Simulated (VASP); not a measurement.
VASP runs on HfGa5Co (space group P4/mmm) share one base input (PBEsol GGA, plane waves, VASP's PBE PAW potentials (set 64)) and change the settings named in each case.

### INCAR
```
! general
SYSTEM =HfGa5Co
PREC   =Accurate
ENCUT  =300
LREAL  =.False.
LASPH  =.True.

! electronic loop
EDIFF  =1E-6
NELM   =100
ALGO   =Normal
LMAXMIX=6

! smearing
ISMEAR =0
SIGMA  =0.136

! functional
GGA    =PS

! ions
ISIF   =2

! output
LWAVE  =.False.
LCHARG =.False.
```

POSCAR:
```
HfGa5Co
6.523980
  0.6278636660   0.0000000000   0.0000000000
  0.0000000000   0.6278636660   0.0000000000
  0.0000000000   0.0000000000   1.0000000000
Hf Ga Co
1 5 1
Cartesian
  0.0000000000   0.0000000000   0.0000000000
  0.0000000000   0.3139318330   0.3035200000
  0.0000000000   0.3139318330   0.6964800000
  0.3139318330   0.0000000000   0.3035200000
  0.3139318330   0.0000000000   0.6964800000
  0.3139318330   0.3139318330   0.0000000000
  0.0000000000   0.0000000000   0.5000000000
```

**KPOINTS**
```
Automatic mesh
0
gamma
5 5 4
```

POTCAR, in this order: Hf_pv Ga_d Co (PBE.64 set). Program: vasp_std.

```tsv
change	E(σ→0) (eV/atom)	pressure (GPa)	largest force (eV/Å)	−TS (eV)
base run	-5.4019	-1.41	0.043	-0.0335
GGA removed, POTCAR Hf_pv Ga_d Co (LDA.64 set)	-5.6870	-5.07	0.010	-0.0351
GGA_COMPAT = .FALSE., LNONCOLLINEAR = .TRUE., LSORBIT = .TRUE., MAGMOM = 0.0 0.0 0.0 0.0 0.0 0.0 0.0 0.0 0.0 0.0 0.0 0.0 0.0 0.0 0.0 0.0 0.0 0.0 0.0 0.0 0.0, program vasp_ncl	-5.5045	…	…	…
KPOINTS 2×2×1 Γ-centred mesh	-5.2626	2.04	0.307	-0.0401
```

Q: What belongs in the gaps?

A: 
- GGA_COMPAT = .FALSE., LNONCOLLINEAR = .TRUE., LSORBIT = .TRUE., MAGMOM = 0.0 0.0 0.0 0.0 0.0 0.0 0.0 0.0 0.0 0.0 0.0 0.0 0.0 0.0 0.0 0.0 0.0 0.0 0.0 0.0 0.0, program vasp_ncl, pressure (GPa): -1.51
- GGA_COMPAT = .FALSE., LNONCOLLINEAR = .TRUE., LSORBIT = .TRUE., MAGMOM = 0.0 0.0 0.0 0.0 0.0 0.0 0.0 0.0 0.0 0.0 0.0 0.0 0.0 0.0 0.0 0.0 0.0 0.0 0.0 0.0 0.0, program vasp_ncl, largest force (eV/Å): 0.046
- GGA_COMPAT = .FALSE., LNONCOLLINEAR = .TRUE., LSORBIT = .TRUE., MAGMOM = 0.0 0.0 0.0 0.0 0.0 0.0 0.0 0.0 0.0 0.0 0.0 0.0 0.0 0.0 0.0 0.0 0.0 0.0 0.0 0.0 0.0, program vasp_ncl, −TS (eV): -0.0334

Energies of different potentials or functionals have different zeros.  Unless said otherwise, spin-orbit coupling is left out, though it shifts the bands of the heavy elements here. At 300 eV the pressure can carry a Pulay error.

Left out are runs that ran out of time, are held back, or changed the cell or the kind of run, fixed moments of cells without a moment, rows past the twelfth, gaps on odd meshes, pressures of charged cells and columns that move by less than the noise.

The structure comes from a computed database's HfGa5Co entry (P4/mmm); how it stands against other phases isn't given here. The cell was not relaxed at this level.
